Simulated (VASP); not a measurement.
# Cd2SeS (CuAu-ordered zincblende type (invented)) (Pmm2) in VASP: a series of runs

Cd2SeS (CuAu-ordered zincblende type (invented)) is run at these levels: PBE; tasks: single point, relaxation of the atoms.

All numbers are computed with VASP 6.6.1; they aren't measurements. Logs are shortened: lines on timing, memory, paths and dates and some standing lists are left out, and cuts for length are marked.

## 1. The cell of the first run

Symmetry: Pmm2, No. 25, orthorhombic system. Conventional cell: a = 4.284 Å, b = 4.306 Å, c = 6.058 Å, α = 90.00°, β = 90.00°, γ = 90.00°. S (site symmetry mm2) has 4 Cd at 2.59 Å within 3.4 Å. Within 3.5 Å of Se (site symmetry mm2) lie 4 Cd at 2.67 Å. Cd (site symmetry mm2) has 2 S at 2.59 Å and 2 Se at 2.67 Å within 3.4 Å. Cd (site symmetry mm2) has 2 S at 2.59 Å and 2 Se at 2.67 Å within 3.4 Å.

## 2. Single point, PBE (strain xx of +0.005, then relaxed in part)

File INCAR:

```
SYSTEM = Cd2SeS
ALGO     = Normal         ! electronic algorithm
EDIFF    = 1E-7           ! SCF threshold, eV
ENCUT    = 520            ! plane-wave cutoff, eV
GGA      = PE             ! functional
ISIF     = 2              ! what is computed and relaxed
ISMEAR   = 0              ! smearing method
LASPH    = .TRUE.         ! aspherical terms in the spheres
LCHARG   = .TRUE.         ! write CHGCAR
LELF     = .TRUE.         ! ELF
LREAL    = .FALSE.        ! projectors in reciprocal space
LVHAR    = .TRUE.       
LWAVE    = .FALSE.        ! write WAVECAR
NBANDS   = 26             ! bands
NELM     = 80             ! most SCF steps
PREC     = Accurate       ! precision mode
SIGMA    = 0.01           ! smearing width, eV
```

File KPOINTS:

```
k-points
0
G
  4 4 4
  0 0 0
```

File POSCAR:

```
Cd2SeS
1.0
    4.3058585408      0.0000000000      0.0000000000
    0.0000000000      4.2844363590      0.0000000000
    0.0000000000      0.0000000000      6.0583521140
S Se Cd
1 1 2
Direct
    0.0000000000      0.0000000000     -0.0004830729
    0.5000000000      0.5000000000      0.4995003586
    0.0000000000      0.5000000000      0.2385108171
    0.5000000000      0.0000000000      0.7624718972
```

Potentials or basis: VASP PAW PBE potentials, release 64 (S, Se, Cd).

Run with:

```console
cat potpaw_PBE.64/S/POTCAR potpaw_PBE.64/Se/POTCAR potpaw_PBE.64/Cd/POTCAR > POTCAR
mpirun -np 1 vasp_std > vasp.out
```

OUTCAR:

```text
SYSTEM = Cd2SeS
   EDIFF = 1E-7
   ENCUT = 520
   GGA = PE
   ISIF = 2
   ISMEAR = 0
   LASPH = .TRUE.
   LREAL = .FALSE.
   NELM = 80
   PREC = Accurate

 ion  position               nearest neighbor table
   1  0.000  0.000  1.000-   3 2.59   3 2.59   4 2.59   4 2.59
   2  0.500  0.500  0.500-   4 2.67   4 2.67   3 2.67   3 2.67
   3  0.000  0.500  0.239-   1 2.59   1 2.59   2 2.67   2 2.67
   4  0.500  0.000  0.762-   1 2.59   1 2.59   2 2.67   2 2.67

  LATTYP: Found a simple orthorhombic cell.
 ALAT       =     4.2844363590
 B/A-ratio  =     1.0050000000
 C/A-ratio  =     1.4140371350

  Lattice vectors:

 A1 = (   0.0000000000,  -4.2844363590,   0.0000000000)
 A2 = (   4.3058585408,   0.0000000000,   0.0000000000)
 A3 = (   0.0000000000,   0.0000000000,   6.0583521140)

Analysis of symmetry for initial positions (statically):
=====================================================================
 Subroutine PRICEL returns:
 Original cell was already a primitive cell.

 Routine SETGRP: Setting up the symmetry group for a
 simple orthorhombic supercell.

 Subroutine GETGRP returns: Found  4 space group operations
 (whereof  4 operations were pure point group operations)
 out of a pool of  8 trial point group operations.

The static configuration has the point symmetry C_2v.

Analysis of symmetry for dynamics (positions and initial velocities):
=====================================================================
 Subroutine PRICEL returns:
 Original cell was already a primitive cell.

 Routine SETGRP: Setting up the symmetry group for a
 simple orthorhombic supercell.

 Subroutine GETGRP returns: Found  4 space group operations
 (whereof  4 operations were pure point group operations)
 out of a pool of  8 trial point group operations.

The dynamic configuration has the point symmetry C_2v.

 Subroutine INISYM returns: Found  4 space group operations
 (whereof  4 operations are pure point group operations),
 and found     1 'primitive' translations

----------------------------------------------------------------------------------------

                                     Primitive cell

  volume of cell :     111.7656

  direct lattice vectors                    reciprocal lattice vectors
     4.305858541  0.000000000  0.000000000     0.232241721  0.000000000  0.000000000
     0.000000000  4.284436359  0.000000000     0.000000000  0.233402930  0.000000000
     0.000000000  0.000000000  6.058352114     0.000000000  0.000000000  0.165061387

  length of vectors
     4.305858541  4.284436359  6.058352114     0.232241721  0.233402930  0.165061387

  position of ions in fractional coordinates (direct lattice)
     0.000000000  0.000000000  0.999516927
     0.500000000  0.500000000  0.499500359
     0.000000000  0.500000000  0.238510817
     0.500000000  0.000000000  0.762471897

  ion indices of the primitive-cell ions
   primitive index   ion index
                 1           1
                 2           2
                 3           3
                 4           4

----------------------------------------------------------------------------------------

 KPOINTS: k-points

Automatic generation of k-mesh.
 Grid dimensions read from file:
 generate k-points for:    4    4    4

 Generating k-lattice:

  Cartesian coordinates                     Fractional coordinates (reciprocal lattice)
     0.058060430  0.000000000  0.000000000     0.250000000  0.000000000  0.000000000
     0.000000000  0.058350733  0.000000000     0.000000000  0.250000000  0.000000000
     0.000000000  0.000000000  0.041265347     0.000000000  0.000000000  0.250000000

  Length of vectors
     0.058060430  0.058350733  0.041265347

  Shift w.r.t. Gamma in fractional coordinates (k-lattice)
     0.000000000  0.000000000  0.000000000

 Subroutine IBZKPT returns following result:
 ===========================================

 Found     27 irreducible k-points:

 Following reciprocal coordinates:
            Coordinates               Weight
  0.000000  0.000000  0.000000      1.000000
  0.250000  0.000000  0.000000      2.000000
  0.500000  0.000000  0.000000      1.000000
  0.000000  0.250000  0.000000      2.000000
  0.250000  0.250000  0.000000      4.000000
  0.500000  0.250000  0.000000      2.000000
[... 16 lines left out ...]
  0.250000  0.250000  0.500000      4.000000
  0.500000  0.250000  0.500000      2.000000
 [... further k-points ...]
   k-points           NKPTS =     27   k-points in BZ     NKDIM =     27   number of bands    NBANDS=     26
   number of dos      NEDOS =    301   number of ions     NIONS =      4
   total plane-waves  NPLWV =  49152
   dimension x,y,z NGX =    32 NGY =   32 NGZ =   48
   dimension x,y,z NGXF=    64 NGYF=   64 NGZF=   96
   ions per type =               1   1   2
   NGX,Y,Z   is equivalent  to a cutoff of  12.35, 12.42, 13.17 a.u.
   NGXF,Y,Z  is equivalent  to a cutoff of  24.71, 24.83, 26.34 a.u.
 SYSTEM =  Cd2SeS
   PREC   = accura    normal or accurate (medium, high low for compatibility)
   ISTART =      0    job   : 0-new  1-cont  2-samecut
   ICHARG =      2    charge: 1-file 2-atom 10-const
   ISPIN  =      1    spin polarized calculation?
   LNONCOLLINEAR =      F non collinear calculations
   LSORBIT =      F    spin-orbit coupling
   LASPH  =      T    aspherical Exc in radial PAW
   ENCUT  =  520.0 eV  38.22 Ry    6.18 a.u.   8.01  7.97 11.26*2*pi/ulx,y,z
   NELM   =     80;   NELMIN=  2; NELMDL= -5     # of ELM steps
   EDIFF  = 0.1E-06   stopping-criterion for ELM
   LREAL  =      F    real-space projection
   EDIFFG = 0.1E-05   stopping-criterion for IOM
   NSW    =      0    number of steps for IOM
   IBRION =     -1    ionic relax: 0-MD 1-quasi-New 2-CG
   NFREE  =      0    steps in history (QN), initial steepest desc. (CG)
   ISIF   =      2    stress and relaxation
   ISYM   =      2    0-nonsym 1-usesym 2-fastsym
   POTIM  = 0.5000    time-step for ionic-motion
   TEBEG  =    0.0;   TEEND  =   0.0 temperature during run
   PSTRESS=    0.0 pullay stress
   NELECT =      36.0000    total number of electrons
   NUPDOWN=      -1.0000    fix difference up-down
   EMIN   =  10.00;   EMAX   =-10.00  energy-range for DOS
   EFERMI =   0.00;   METHOD = LEGACY
   ISMEAR =     0;   SIGMA  =   0.01  broadening in eV -4-tet -1-fermi 0-gaus
   EFERMI_NEDOS =   21; number of points for ismear=-14 and -15
   IALGO  =     38    algorithm
   IMIX   =      4    mixing-type and parameters
     AMIX     =   0.40;   BMIX     =  1.00
     AMIX_MAG =   1.60;   BMIX_MAG =  1.00
  volume/ion in A,a.u.               =      27.94       188.56
  Fermi-wavevector in a.u.,A,eV,Ry     =   1.122207  2.120664 17.134480  1.259349
  Thomas-Fermi vector in A             =   2.258866
   LORBIT       =      0    0 simple, 1 ext, 2 COOP (PROOUT), +10 PAW based schemes
   GGA     = PE    functional components
   LHFCALC =     F    Hartree Fock is set to
   AEXX    =    0.0000 exact exchange contribution
   IVDW    =     0    specifies the selected vdW correction
   LEPSILON=     F    determine dielectric tensor
   LRPA    =     F    only Hartree local field effects (RPA)
 non-spin polarized calculation
 Gauss-broadening in eV      SIGMA  =   0.01
  energy-cutoff  :      520.00
  volume of cell :      111.77
 maximum number of plane-waves:      3048
   NGX = 17   NGY = 15   NGZ = 23

 number of electron      35.9999993 magnetization

 Free energy of the ion-electron system (eV)
  ---------------------------------------------------
  ext. energy  EPLUGINS =         0.00000000
  ---------------------------------------------------
  free energy    TOTEN  =       -11.59586034 eV

  energy without entropy =      -11.59586034  energy(sigma->0) =      -11.59586034

 E-fermi :   0.7756     XC(G=0):  -8.7608

 val. band max:        0.7321079222   @ k =   0.0000   0.0000   0.0000
 cond. band min:       1.4189971334   @ k =   0.0000   0.0000   0.0000
 fundamental gap:      0.6868892112
 Fermi energy:         0.7756027012

 k-point     1 :       0.0000    0.0000    0.0000
  band No.  band energies     occupation
      1     -11.4824      2.00000
      2     -11.0172      2.00000
      3      -6.9837      2.00000
      4      -6.9821      2.00000
      5      -6.9792      2.00000
      6      -6.8005      2.00000
[... 18 lines left out ...]
     25       9.6416      0.00000
     26      10.7934      0.00000

 k-point     2 :       0.2500    0.0000    0.0000
  band No.  band energies     occupation
      1     -11.3576      2.00000
      2     -11.0267      2.00000
      3      -6.9475      2.00000
      4      -6.9261      2.00000
      5      -6.8604      2.00000
      6      -6.8227      2.00000
[... 18 lines left out ...]
     25       8.9784      0.00000
     26       9.3491      0.00000

 k-point     3 :       0.5000    0.0000    0.0000
  band No.  band energies     occupation
      1     -11.1642      2.00000
      2     -11.1019      2.00000
      3      -6.8784      2.00000
      4      -6.8744      2.00000
      5      -6.8512      2.00000
      6      -6.8433      2.00000
[... 18 lines left out ...]
     25       7.9444      0.00000
     26       8.1240      0.00000

 k-point     4 :       0.0000    0.2500    0.0000
  band No.  band energies     occupation
      1     -11.3561      2.00000
      2     -11.0255      2.00000
      3      -6.9483      2.00000
      4      -6.9260      2.00000
      5      -6.8580      2.00000
      6      -6.8245      2.00000
[... 18 lines left out ...]
     25       8.9708      0.00000
     26       9.3302      0.00000

 k-point     5 :       0.2500    0.2500    0.0000
  band No.  band energies     occupation
      1     -11.2519      2.00000
      2     -11.0158      2.00000
      3      -6.8664      2.00000
      4      -6.8617      2.00000
      5      -6.8314      2.00000
      6      -6.7962      2.00000
[... 18 lines left out ...]
     25       8.4825      0.00000
     26       8.7330      0.00000

 k-point     6 :       0.5000    0.2500    0.0000
  band No.  band energies     occupation
      1     -11.1050      2.00000
      2     -11.0468      2.00000
      3      -6.8317      2.00000
      4      -6.8167      2.00000
      5      -6.7967      2.00000
      6      -6.7882      2.00000
[... 427 lines left out ...]
 k-point    21 :       0.5000    0.0000    0.5000
  band No.  band energies     occupation
      1     -11.1605      2.00000
      2     -11.0990      2.00000
      3      -6.9047      2.00000
      4      -6.8987      2.00000
      5      -6.8797      2.00000
      6      -6.8778      2.00000
[... 18 lines left out ...]
     25       7.6618      0.00000
     26       8.2779      0.00000

 k-point    22 :       0.0000    0.2500    0.5000
  band No.  band energies     occupation
      1     -11.2199      2.00000
      2     -11.1558      2.00000
      3      -6.9063      2.00000
      4      -6.8938      2.00000
      5      -6.8823      2.00000
      6      -6.8605      2.00000
[... 18 lines left out ...]
     25       7.7692      0.00000
     26       7.9910      0.00000

 k-point    23 :       0.2500    0.2500    0.5000
  band No.  band energies     occupation
      1     -11.1622      2.00000
      2     -11.1008      2.00000
      3      -6.8788      2.00000
      4      -6.8722      2.00000
      5      -6.8607      2.00000
      6      -6.8372      2.00000
[... 18 lines left out ...]
     25       8.0376      0.00000
     26       8.0476      0.00000

 k-point    24 :       0.5000    0.2500    0.5000
  band No.  band energies     occupation
      1     -11.1038      2.00000
      2     -11.0456      2.00000
      3      -6.8641      2.00000
      4      -6.8614      2.00000
      5      -6.8364      2.00000
      6      -6.8114      2.00000
[... 18 lines left out ...]
     25       8.7584      0.00000
     26       8.7793      0.00000

 [... further k-points ...]

------------------------ aborting loop because EDIFF is reached ----------------------------------------

  FORCE on cell =-STRESS in cart. coord.  units (eV):
  Direction    XX          YY          ZZ          XY          YZ          ZX
  --------------------------------------------------------------------------------------
  -------------------------------------------------------------------------------------
  Total        0.0180379      0.1862657      0.0286448      0.0000000      0.0000000      0.0000000
  in kB        0.2585769      2.6701496      0.4106274      0.0000000      0.0000000      0.0000000
  external PRESSURE =       1.1131180 kB  Pullay stress =       0.0000000 kB

 VOLUME and BASIS-vectors are now :
 -----------------------------------------------------------------------------
  energy-cutoff  :      520.00
  volume of cell :      111.77
      direct lattice vectors                 reciprocal lattice vectors
     4.305858541  0.000000000  0.000000000     0.232241721  0.000000000  0.000000000
     0.000000000  4.284436359  0.000000000     0.000000000  0.233402930  0.000000000
     0.000000000  0.000000000  6.058352114     0.000000000  0.000000000  0.165061387

 POSITION                                       TOTAL-FORCE (eV/Angst)
 -----------------------------------------------------------------------------------
      0.00000      0.00000      6.05543         0.000000      0.000000     -0.000598
      2.15293      2.14222      3.02615         0.000000      0.000000     -0.000256
      0.00000      2.14222      1.44498         0.000000      0.000000      0.001131
      2.15293      0.00000      4.61932         0.000000      0.000000     -0.000278
 -----------------------------------------------------------------------------------
    total drift:                                0.000000      0.000000     -0.000231

  FREE ENERGIE OF THE ION-ELECTRON SYSTEM (eV)
  ---------------------------------------------------
  free  energy   TOTEN  =       -11.5958603439 eV

  energy  without entropy=      -11.5958603439  energy(sigma->0) =      -11.59586034
```

Wall time 2 min (1 thread of AMD EPYC 7R13, shared host); peak memory 0.22 GiB.

Results:

* Free energy: -11.5959 eV
* Pressure: 0.1 GPa
* Band gap on the k mesh: 0.69 eV, direct

Caveat: the cell differs from its parent crystal (strain xx of +0.005, then relaxed in part).

[end of part 1 of 2]
